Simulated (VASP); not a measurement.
All values below come from PBE GGA, VASP's PBE PAW potentials (set 64) (plane waves; VASP).

A VASP calculation is set up with these files.

### KPOINTS
```
K-points
0
gamma
  1 1 1
0 0 0
```

**POSCAR**
```
Ga32AsSb31
1
   12.4495035576    -0.0000000000    -0.0000000000
   -0.0000000000    12.4495035576     0.0000000000
    0.0000000000     0.0000000000    12.4495035576
Ga Sb As
32 31 1
Direct
  0.5000000000   0.0000000000   0.0000000000
  0.7500000000   0.2500000000   0.0000000000
  0.7500000000   0.0000000000   0.2500000000
  0.0000000000   0.0000000000   0.0000000000
  0.2500000000   0.2500000000   0.0000000000
  0.5000000000   0.5000000000   0.0000000000
  0.7500000000   0.7500000000   0.0000000000
  0.2500000000   0.0000000000   0.2500000000
  0.4980090000   0.2464700000   0.2535020000
  0.7491070000   0.4990060000   0.2512420000
  0.5000000000   0.0000000000   0.5000000000
  0.7522100000   0.2484590000   0.5039190000
  0.7500000000   0.0000000000   0.7500000000
  0.0000000000   0.5000000000   0.0000000000
  0.2500000000   0.7500000000   0.0000000000
  0.0000000000   0.2500000000   0.2500000000
  0.2500000000   0.5000000000   0.2500000000
  0.5000000000   0.7500000000   0.2500000000
  0.0000000000   0.0000000000   0.5000000000
  0.2500000000   0.2500000000   0.5000000000
  0.4995640000   0.4977410000   0.5031610000
  0.7500000000   0.7500000000   0.5000000000
  0.2500000000   0.0000000000   0.7500000000
  0.5000000000   0.2500000000   0.7500000000
  0.7500000000   0.5000000000   0.7500000000
  0.0000000000   0.7500000000   0.2500000000
  0.0000000000   0.5000000000   0.5000000000
  0.2500000000   0.7500000000   0.5000000000
  0.0000000000   0.2500000000   0.7500000000
  0.2500000000   0.5000000000   0.7500000000
  0.5000000000   0.7500000000   0.7500000000
  0.0000000000   0.7500000000   0.7500000000
  0.6250000000   0.1250000000   0.1250000000
  0.8750000000   0.3750000000   0.1250000000
  0.8750000000   0.1250000000   0.3750000000
  0.1250000000   0.1250000000   0.1250000000
  0.3750000000   0.3750000000   0.1250000000
  0.6250000000   0.6250000000   0.1250000000
  0.8750000000   0.8750000000   0.1250000000
  0.3750000000   0.1250000000   0.3750000000
  0.8750000000   0.6250000000   0.3750000000
  0.6250000000   0.1250000000   0.6250000000
  0.8750000000   0.3750000000   0.6250000000
  0.8750000000   0.1250000000   0.8750000000
  0.1250000000   0.6250000000   0.1250000000
  0.3750000000   0.8750000000   0.1250000000
  0.1250000000   0.3750000000   0.3750000000
  0.3750000000   0.6250000000   0.3750000000
  0.6250000000   0.8750000000   0.3750000000
  0.1250000000   0.1250000000   0.6250000000
  0.3750000000   0.3750000000   0.6250000000
  0.6250000000   0.6250000000   0.6250000000
  0.8750000000   0.8750000000   0.6250000000
  0.3750000000   0.1250000000   0.8750000000
  0.6250000000   0.3750000000   0.8750000000
  0.8750000000   0.6250000000   0.8750000000
  0.1250000000   0.8750000000   0.3750000000
  0.1250000000   0.6250000000   0.6250000000
  0.3750000000   0.8750000000   0.6250000000
  0.1250000000   0.3750000000   0.8750000000
  0.3750000000   0.6250000000   0.8750000000
  0.6250000000   0.8750000000   0.8750000000
  0.1250000000   0.8750000000   0.8750000000
  0.6253820000   0.3788300000   0.3782570000
```

INCAR:
```
! general
SYSTEM  = Ga32AsSb31
PREC    = Normal
ENCUT   = 400
LREAL   = Auto
LASPH   = .TRUE.
ISYM    = 0
NELECT  = 255.0

! electronic loop
EDIFF   = 1E-5
NELM    = 100
NELMIN  = 4
ALGO    = Fast
LMAXMIX = 4

! smearing
ISMEAR  = 0
SIGMA   = 0.05

! functional
GGA     = PE

! spin
ISPIN   = 2
MAGMOM  = 64*0.0156
NUPDOWN = 1

! ions
IBRION  = 2
NSW     = 60
ISIF    = 2
EDIFFG  = -0.03

! output
LWAVE   = .FALSE.
LCHARG  = .FALSE.
LORBIT  = 10
```

POTCAR, in this order: Ga Sb As (PBE.64 set). Program: vasp_gam.

What VASP printed:

### OSZICAR
```
...
DAV:   2    -0.245007974791E+02   -0.16534E+04   -0.15883E+04   792   0.195E+02
DAV:   3    -0.227844411523E+03   -0.20334E+03   -0.19522E+03   760   0.740E+01
DAV:   4    -0.235386806789E+03   -0.75424E+01   -0.73087E+01   744   0.143E+01
DAV:   5    -0.235564229993E+03   -0.17742E+00   -0.17673E+00   840   0.243E+00    0.198E+01
RMM:   6    -0.234243985995E+03    0.13202E+01   -0.12165E+00   640   0.187E+00    0.119E+01
RMM:   7    -0.233738775812E+03    0.50521E+00   -0.26094E+00   651   0.280E+00    0.121E+00
RMM:   8    -0.233758180750E+03   -0.19405E-01   -0.25435E-01   640   0.106E+00    0.633E-01
RMM:   9    -0.233769423469E+03   -0.11243E-01   -0.59376E-02   653   0.497E-01    0.472E-01
RMM:  10    -0.233774525383E+03   -0.51019E-02   -0.17754E-02   668   0.268E-01    0.197E-01
RMM:  11    -0.233775808620E+03   -0.12832E-02   -0.54085E-03   649   0.143E-01    0.858E-02
RMM:  12    -0.233775736604E+03    0.72016E-04   -0.12117E-03   644   0.671E-02    0.550E-02
RMM:  13    -0.233775824268E+03   -0.87664E-04   -0.43526E-04   672   0.413E-02    0.174E-02
RMM:  14    -0.233775841031E+03   -0.16763E-04   -0.10956E-04   615   0.197E-02    0.839E-03
RMM:  15    -0.233775840843E+03    0.18857E-06   -0.23454E-05   411   0.945E-03
   1 F= -.23377584E+03 E0= -.23373864E+03  d E =-.233776E+03  mag=     1.0000
       N       E                     dE             d eps       ncg     rms          rms(c)
DAV:   1    -0.233925459012E+03   -0.14962E+00   -0.13319E+00   704   0.198E+00    0.466E-01
RMM:   2    -0.233933189441E+03   -0.77304E-02   -0.10469E-01   640   0.514E-01    0.173E-01
RMM:   3    -0.233934617622E+03   -0.14282E-02   -0.14989E-02   662   0.208E-01    0.849E-02
RMM:   4    -0.233934752688E+03   -0.13507E-03   -0.21581E-03   666   0.799E-02    0.397E-02
RMM:   5    -0.233934802930E+03   -0.50242E-04   -0.43111E-04   670   0.368E-02    0.207E-02
RMM:   6    -0.233934813055E+03   -0.10126E-04   -0.88346E-05   556   0.174E-02    0.109E-02
RMM:   7    -0.233934816046E+03   -0.29903E-05   -0.19540E-05   416   0.827E-03
   2 F= -.23393482E+03 E0= -.23389771E+03  d E =-.158975E+00  mag=     1.0000
       N       E                     dE             d eps       ncg     rms          rms(c)
DAV:   1    -0.234019963616E+03   -0.85151E-01   -0.49040E+00   648   0.383E+00    0.908E-01
RMM:   2    -0.234048120895E+03   -0.28157E-01   -0.40113E-01   640   0.100E+00    0.347E-01
RMM:   3    -0.234053523024E+03   -0.54021E-02   -0.58875E-02   664   0.406E-01    0.173E-01
RMM:   4    -0.234054048073E+03   -0.52505E-03   -0.86445E-03   668   0.156E-01    0.805E-02
RMM:   5    -0.234054245484E+03   -0.19741E-03   -0.16773E-03   677   0.717E-02    0.387E-02
RMM:   6    -0.234054279037E+03   -0.33553E-04   -0.31928E-04   672   0.328E-02    0.210E-02
RMM:   7    -0.234054291290E+03   -0.12253E-04   -0.79980E-05   538   0.160E-02    0.814E-03
RMM:   8    -0.234054292616E+03   -0.13262E-05   -0.13219E-05   382   0.694E-03
   3 F= -.23405429E+03 E0= -.23401763E+03  d E =-.278452E+00  mag=     1.0000
       N       E                     dE             d eps       ncg     rms          rms(c)
DAV:   1    -0.234090952093E+03   -0.36661E-01   -0.10496E+00   696   0.193E+00    0.360E-01
RMM:   2    -0.234096878970E+03   -0.59269E-02   -0.73429E-02   640   0.445E-01    0.130E-01
RMM:   3    -0.234097992956E+03   -0.11140E-02   -0.11536E-02   671   0.185E-01    0.668E-02
RMM:   4    -0.234098062067E+03   -0.69111E-04   -0.17992E-03   670   0.767E-02    0.333E-02
RMM:   5    -0.234098096215E+03   -0.34148E-04   -0.36433E-04   696   0.347E-02    0.229E-02
RMM:   6    -0.234098099776E+03   -0.35606E-05   -0.52529E-05   522   0.155E-02
   4 F= -.23409810E+03 E0= -.23406156E+03  d E =-.438072E-01  mag=     1.0000
       N       E                     dE             d eps       ncg     rms          rms(c)
DAV:   1    -0.234106707721E+03   -0.86115E-02   -0.83271E-01   680   0.172E+00    0.331E-01
RMM:   2    -0.234111472434E+03   -0.47647E-02   -0.59328E-02   640   0.397E-01    0.119E-01
RMM:   3    -0.234112368108E+03   -0.89567E-03   -0.93552E-03   669   0.165E-01    0.599E-02
RMM:   4    -0.234112422672E+03   -0.54563E-04   -0.14542E-03   666   0.689E-02    0.305E-02
RMM:   5    -0.234112450656E+03   -0.27984E-04   -0.29952E-04   706   0.316E-02    0.210E-02
RMM:   6    -0.234112453513E+03   -0.28572E-05   -0.41911E-05   481   0.138E-02
   5 F= -.23411245E+03 E0= -.23407601E+03  d E =-.581609E-01  mag=     1.0000
       N       E                     dE             d eps       ncg     rms          rms(c)
DAV:   1    -0.234124666713E+03   -0.12216E-01   -0.39956E-01   696   0.118E+00    0.267E-01
RMM:   2    -0.234127025721E+03   -0.23590E-02   -0.29004E-02   640   0.283E-01    0.829E-02
RMM:   3    -0.234127427009E+03   -0.40129E-03   -0.42182E-03   651   0.116E-01    0.387E-02
RMM:   4    -0.234127481667E+03   -0.54658E-04   -0.72986E-04   688   0.487E-02    0.284E-02
RMM:   5    -0.234127489672E+03   -0.80055E-05   -0.13538E-04   655   0.232E-02    0.967E-03
RMM:   6    -0.234127492875E+03   -0.32032E-05   -0.27751E-05   425   0.107E-02
   6 F= -.23412749E+03 E0= -.23409116E+03  d E =-.150394E-01  mag=     1.0000
       N       E                     dE             d eps       ncg     rms          rms(c)
DAV:   1    -0.234128842931E+03   -0.13533E-02   -0.10615E-01   680   0.611E-01    0.139E-01
RMM:   2    -0.234129484057E+03   -0.64113E-03   -0.78558E-03   640   0.147E-01    0.429E-02
RMM:   3    -0.234129594260E+03   -0.11020E-03   -0.11510E-03   652   0.605E-02    0.205E-02
RMM:   4    -0.234129609645E+03   -0.15385E-04   -0.20237E-04   684   0.255E-02    0.152E-02
RMM:   5    -0.234129611840E+03   -0.21956E-05   -0.37321E-05   447   0.121E-02
   7 F= -.23412961E+03 E0= -.23409334E+03  d E =-.171583E-01  mag=     1.0000
       N       E                     dE             d eps       ncg     rms          rms(c)
DAV:   1    -0.234132596966E+03   -0.29873E-02   -0.72944E-02   672   0.501E-01    0.141E-01
RMM:   2    -0.234132959134E+03   -0.36217E-03   -0.49109E-03   640   0.121E-01    0.432E-02
RMM:   3    -0.234133028147E+03   -0.69013E-04   -0.74936E-04   662   0.498E-02    0.209E-02
RMM:   4    -0.234133036478E+03   -0.83306E-05   -0.11080E-04   640   0.201E-02    0.146E-02
RMM:   5    -0.234133038505E+03   -0.20268E-05   -0.24638E-05   415   0.104E-02
   8 F= -.23413304E+03 E0= -.23409671E+03  d E =-.342666E-02  mag=     1.0000
       N       E                     dE             d eps       ncg     rms          rms(c)
DAV:   1    -0.234133456490E+03   -0.42001E-03   -0.15167E-02   720   0.229E-01    0.642E-02
RMM:   2    -0.234133533658E+03   -0.77168E-04   -0.10497E-03   640   0.559E-02    0.195E-02
RMM:   3    -0.234133549655E+03   -0.15998E-04   -0.16618E-04   656   0.233E-02    0.103E-02
RMM:   4    -0.234133551532E+03   -0.18769E-05   -0.23337E-05   395   0.953E-03
   9 F= -.23413355E+03 E0= -.23409720E+03  d E =-.393969E-02  mag=     1.0000
       N       E                     dE             d eps       ncg     rms          rms(c)
DAV:   1    -0.234133570298E+03   -0.20642E-04   -0.10032E-03   752   0.584E-02    0.158E-02
RMM:   2    -0.234133575071E+03   -0.47729E-05   -0.66699E-05   590   0.142E-02    0.515E-03
RMM:   3    -0.234133576178E+03   -0.11074E-05   -0.10971E-05   335   0.608E-03    0.327E-03
RMM:   4    -0.234133576364E+03   -0.18562E-06   -0.15199E-06   224   0.252E-03
  10 F= -.23413358E+03 E0= -.23409721E+03  d E =-.396452E-02  mag=     1.0000
       N       E                     dE             d eps       ncg     rms          rms(c)
DAV:   1    -0.234134321045E+03   -0.74487E-03   -0.47238E-02   672   0.408E-01    0.750E-02
RMM:   2    -0.234134564747E+03   -0.24370E-03   -0.29160E-03   640   0.911E-02    0.260E-02
RMM:   3    -0.234134608094E+03   -0.43346E-04   -0.45480E-04   661   0.378E-02    0.127E-02
RMM:   4    -0.234134612417E+03   -0.43237E-05   -0.74776E-05   548   0.161E-02
  11 F= -.23413461E+03 E0= -.23409820E+03  d E =-.103605E-02  mag=     1.0000
```

**OUTCAR**
```
------------------------ aborting loop because EDIFF is reached ----------------------------------------
  FORCE on cell =-STRESS in cart. coord.  units (eV):
  Direction    XX          YY          ZZ          XY          YZ          ZX
  --------------------------------------------------------------------------------------
  Total        0.8948513      0.9034631      0.8853072      0.8371769      0.0521625     -1.7984266
  in kB        0.7430283      0.7501790      0.7351035      0.6951391      0.0433124     -1.4933005
  external PRESSURE =       0.7427703 kB  Pullay stress =       0.0000000 kB
  volume of cell :     1929.55
      direct lattice vectors                 reciprocal lattice vectors
    12.449503558  0.000000000  0.000000000     0.080324488  0.000000000  0.000000000
     0.000000000 12.449503558  0.000000000     0.000000000  0.080324488  0.000000000
     0.000000000  0.000000000 12.449503558     0.000000000  0.000000000  0.080324488
  FREE ENERGIE OF THE ION-ELECTRON SYSTEM (eV)
  ---------------------------------------------------
  free  energy   TOTEN  =      -234.1346124175 eV

  energy  without entropy=     -234.0617825711  energy(sigma->0) =     -234.09819749

 total charge

# of ion       s       p       d       tot
------------------------------------------
    1        1.114   1.054   0.080   2.248
    2        1.103   1.068   0.081   2.252
    3        1.103   1.067   0.081   2.251
    4        1.106   1.064   0.081   2.251
    5        1.114   1.054   0.080   2.247
    6        1.103   1.068   0.081   2.252
    7        1.114   1.055   0.080   2.248
    8        1.114   1.054   0.080   2.248
    9        1.111   1.030   0.084   2.225
   10        1.111   1.030   0.085   2.226
   11        1.103   1.068   0.081   2.252
   12        1.110   1.030   0.084   2.225
   13        1.114   1.054   0.080   2.248
   14        1.114   1.054   0.080   2.248
   15        1.106   1.064   0.081   2.251
   16        1.103   1.067   0.081   2.251
   17        1.103   1.067   0.081   2.251
   18        1.103   1.068   0.081   2.252
   19        1.114   1.054   0.080   2.247
   20        1.103   1.067   0.081   2.252
   21        1.111   1.031   0.085   2.226
   22        1.103   1.068   0.081   2.252
   23        1.106   1.063   0.081   2.250
   24        1.103   1.067   0.081   2.252
   25        1.103   1.068   0.081   2.252
   26        1.114   1.054   0.080   2.248
   27        1.103   1.067   0.081   2.251
   28        1.114   1.055   0.080   2.248
   29        1.114   1.054   0.080   2.248
   30        1.114   1.054   0.080   2.248
   31        1.114   1.054   0.080   2.248
   32        1.106   1.064   0.081   2.251
   33        1.137   1.315   0.021   2.473
   34        1.137   1.314   0.021   2.473
   35        1.137   1.315   0.021   2.473
   36        1.136   1.316   0.022   2.474
   37        1.137   1.315   0.021   2.473
   38        1.137   1.315   0.021   2.473
   39        1.136   1.317   0.022   2.475
   40        1.137   1.314   0.021   2.473
   41        1.137   1.315   0.021   2.473
   42        1.137   1.315   0.021   2.473
   43        1.137   1.315   0.021   2.474
   44        1.136   1.316   0.022   2.474
   45        1.136   1.317   0.022   2.475
   46        1.136   1.317   0.022   2.475
   47        1.131   1.316   0.022   2.469
   48        1.137   1.315   0.021   2.474
   49        1.131   1.316   0.022   2.469
   50        1.136   1.316   0.022   2.474
   51        1.137   1.314   0.021   2.473
   52        1.137   1.315   0.021   2.473
   53        1.136   1.317   0.022   2.475
   54        1.136   1.316   0.022   2.474
   55        1.131   1.316   0.022   2.469
   56        1.136   1.317   0.022   2.475
   57        1.144   1.308   0.021   2.473
   58        1.136   1.317   0.022   2.475
   59        1.136   1.317   0.022   2.475
   60        1.144   1.308   0.021   2.473
   61        1.136   1.317   0.022   2.475
   62        1.144   1.308   0.021   2.473
   63        1.133   1.319   0.022   2.473
   64        1.238   1.501   0.021   2.760
--------------------------------------------------
tot         71.943  76.106   3.281 151.330

 magnetization (x)

# of ion       s       p       d       tot
------------------------------------------
    1       -0.001   0.004   0.002   0.005
    2       -0.001   0.005   0.002   0.006
    3       -0.001   0.005   0.002   0.006
    4       -0.001   0.004   0.002   0.005
    5       -0.001   0.004   0.002   0.005
    6       -0.001   0.005   0.002   0.006
    7       -0.001   0.004   0.002   0.005
    8       -0.001   0.004   0.002   0.005
    9       -0.001   0.003   0.002   0.004
   10       -0.001   0.003   0.002   0.004
   11       -0.001   0.005   0.002   0.006
   12       -0.001   0.003   0.002   0.004
   13       -0.001   0.004   0.002   0.005
   14       -0.001   0.004   0.002   0.005
   15       -0.001   0.004   0.002   0.005
   16       -0.001   0.005   0.002   0.006
   17       -0.001   0.005   0.002   0.006
...
```
(Selected blocks of OUTCAR.)

File CONTCAR:
```
Ga32AsSb31
   1.00000000000000
    12.4495035575999999    0.0000000000000000    0.0000000000000000
     0.0000000000000000   12.4495035575999999    0.0000000000000000
     0.0000000000000000    0.0000000000000000   12.4495035575999999
  Ga              Sb              As
    32    31     1
Direct
     0.5007652490951828    0.0006391264922880    0.0014335567171074
     0.7501592780906922    0.2494165953958860    0.0010127760086610
     0.7503062204805614    0.0005147545409330    0.2498784173918294
     0.9998186701949158    0.9996212229528076    0.0003803709139953
     0.2511317526453631    0.2503876730599584    0.0014108451672719
     0.4997827555801003    0.4998050046817695    0.0009243750307021
     0.7493513643336627    0.7487218697529837    0.0012882862245700
     0.2509295487700899    0.0004723874838063    0.2508775586552279
     0.5067791268921521    0.2564334538456989    0.2576135007613355
     0.7428399795391827    0.4928408078878480    0.2573329311359237
     0.4997936768782739    0.0002446602892907    0.5006253468405261
     0.7436361758780298    0.2565510745761296    0.4940108815617305
     0.7493307899764994    0.0004293389733995    0.7494086007554305
     0.9990142298024117    0.4990078678466596    0.0013280666394954
     0.2501281279653987    0.7493939811179580    0.0003558820108492
     0.9992766087631898    0.2494841502859441    0.2499237807096190
     0.2507397370175291    0.4999296868037265    0.2500178716068775
     0.4997080093272642    0.7490392000242696    0.2499988959165943
     0.9989601445989092    0.0005222094191319    0.4993405155334365
     0.2504496814002383    0.2494109139957974    0.5006163059854278
     0.5066070399574945    0.4930833194522337    0.4938767031828717
     0.7502772577196870    0.7491122782731291    0.5004382476560371
     0.2502082729941023    0.9995824288318131    0.7501378348045750
     0.4996483281875511    0.2493502134586826    0.7497172006347030
     0.7503694916592945    0.5001709116373397    0.7497534387973975
     0.9990753035805708    0.7486483195909651    0.2508140895433303
     0.9994413025914183    0.5001518997990001    0.5005188605080099
     0.2510247597445688    0.7487264540357871    0.4995124251693064
     0.9991468996153722    0.2503942019438791    0.7496412678162309
     0.2507546340232816    0.4990227791379442    0.7495399117495460
     0.5006870451765018    0.7487956417290801    0.7495372366630954
     0.9998823511426455    0.7494665891290170    0.7500689385814305
     0.6244446705510428    0.1275487207780495    0.1273107064476185
     0.8725667024475416    0.3757855478144890    0.1273239936156079
     0.8728476053383663    0.1274385889143152    0.3754371550481948
     0.1251589020195165    0.1252745984538929    0.1251396191605327
     0.3773142720338150    0.3746554289358743    0.1273589865354743
     0.6254048844113993    0.6230185070815031    0.1272636847910826
     0.8748451853702002    0.8749339511014365    0.1251624200113253
     0.3768947428886991    0.1271236074046138    0.3748886448573100
     0.8727316990707239    0.6230773685132445    0.3744747590695741
     0.6254138087557456    0.1272817953911960    0.6230826758901240
     0.8732219241928034    0.3751131094163722    0.6232412056095795
     0.8747598473666779    0.1252598054546248    0.8749124636932963
     0.1247968139320534    0.6250350580714080    0.1251457160431446
     0.3750732051066909    0.8753476220822131    0.1251049871039682
     0.1249810379539531    0.3752741612182531    0.3749526017978115
     0.3772281881672517    0.6230375018222957    0.3755619353686176
     0.6250247415572933    0.8752615448848238    0.3749080310635763
     0.1246528011888215    0.1252308394424351    0.6249511838883669
     0.3769040251329664    0.3756176011127603    0.6230992235514219
     0.6245583348073643    0.6232533821190887    0.6229974179076205
     0.8748643927680669    0.8753667121758182    0.6248937006547032
     0.3750921219135999    0.1252184910841914    0.8753154112214970
     0.6249860500350812    0.3752567415083484    0.8749968522210240
     0.8749416935995442    0.6251512031214081    0.8753840604916475
     0.1249706492004976    0.8750720296145287    0.3749577334525214
     0.1253207129904871    0.6251818746234384    0.6249155347937353
     0.3751828813136776    0.8748979653737244    0.6249034496665700
     0.1249989811690107    0.3751488923284177    0.8752983962081249
     0.3751016842044902    0.6250026947401360    0.8748210744583454
     0.6249960286092825    0.8751472227235214    0.8752118300370021
     0.1249691950232164    0.8751089973238581    0.8749897777268426
     0.6250004032579889    0.3750134189245621    0.3757408469405893
```

The cell is charged, with a uniform compensating background. The supercell is sampled at Γ alone, which is coarse: total energies, pressure and levels can be off, energies of defects by several tenths of an eV.

The cell is a supercell with a defect, built from GaSb (zinc blende): As_Sb, charge +1. As and Sb have the same number of valence electrons, and the missing electron comes from band states spread over the whole cell (the moment on As is 0.012 μB, no larger than on each Sb), not from a level bound to the defect. PBE closes the gap of GaSb in this cell, so that levels at the band edge are partly filled in both spins: the run doesn't show a semiconductor with a single hole.
